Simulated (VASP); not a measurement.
# BH₃: constrained molecular dynamics, by held coordinates

BH₃, molecule in box, 4 atoms in the cell. PBE, constrained or biased molecular dynamics; PAW potentials B, H (PBE set).

| Held coordinates | MD steps done | Energy drift (meV/atom/ps) | Spread of the total energy (meV/atom) | Largest error of a constraint | Time (s) |
|---|---|---|---|---|---|
| R 1 4 | 40 | -1.91 | 0.45 | 0.00000500 | 51 |
| R 1 3 | 40 | -21.35 | 0.53 | 0.00000490 | 49 |
| A 4 1 3 | 40 | -8.43 | 0.53 | 0.00000490 | 50 |
| M 1 4 3 | 40 | 2.17 | 0.23 | 0.00000500 | 51 |
| P 1 4 1 3 | 40 | -8.84 | 0.36 | 0.00000490 | 49 |
| W 1 4 1.43 9 14 | 40 | -17.15 | 0.65 | 0.00000490 | 53 |
| cX 1 | 40 | -365.06 | 4.49 | 0.00000490 | 52 |
| X 4 | 40 | -10.13 | 0.34 | 0.00000500 | 51 |
| difference of two bonds | 40 | -1.34 | 0.14 | 0.00000480 | 52 |
| norm of two bonds | 40 | -23.87 | 0.84 | 0.00000500 | 53 |
| coordination number | 40 | -13.54 | 0.50 | 0.00000500 | 48 |

Limits: the run is only 0.04 ps long, so its averages are rough.

## Input of the first row

INCAR:
```
SYSTEM = BH3
PREC     = Normal         ! precision mode
EDIFF    = 1E-5           ! SCF threshold, eV
LREAL    = .FALSE.        ! projectors in reciprocal space
ALGO     = Normal         ! electronic algorithm
NELMIN   = 4            
ISYM     = 0            
LWAVE    = .FALSE.        ! write WAVECAR
LCHARG   = .FALSE.        ! write CHGCAR
IBRION   = 0              ! ionic algorithm
ISIF     = 2              ! what is computed and relaxed
TEBEG    = 400          
POTIM    = 1.0            ! step
RANDOM_SEED= 949859 0 0   
ENCUT    = 320            ! plane-wave cutoff, eV
ISMEAR   = 0              ! smearing method
SIGMA    = 0.02           ! smearing width, eV
MDALGO   = 2            
SMASS    = 0            
LBLUEOUT = .TRUE.       
NSW      = 40             ! ionic steps
```

KPOINTS:
```
k-points
0
Gamma
  1 1 1
```

ICONST:
```
R 1 4 0
R 1 3 7
A 4 1 3 7
M 1 4 3 7
P 1 4 1 3 7
W 1 4 1.43 9 14 7
cX 1 7
X 4 7
```

POSCAR:
```
BH3
1.0
    8.0000000000      0.0000000000      0.0000000000
    0.0000000000      8.0000000000      0.0000000000
    0.0000000000      0.0000000000      7.5000000000
B H
1 3
Direct
    0.4818750000      0.5247937500      0.5031933300
    0.6029125000      0.5743937600      0.5797133300
    0.4456125000      0.3802062500      0.5096066700
    0.3970875000      0.6197937500      0.4202866700
```

Commands:
```
cat potpaw_PBE.64/B/POTCAR potpaw_PBE.64/H/POTCAR > POTCAR
mpirun -np 1 vasp_gam > vasp.out
```

ICONST of row 11:
```
R 1 4 0
R 1 3 0
D 1.3 1.3 0
```

VASP 6.6.1 took 51 s on 1 core (AMD EPYC 7R43 (Zen 3)), a shared host.
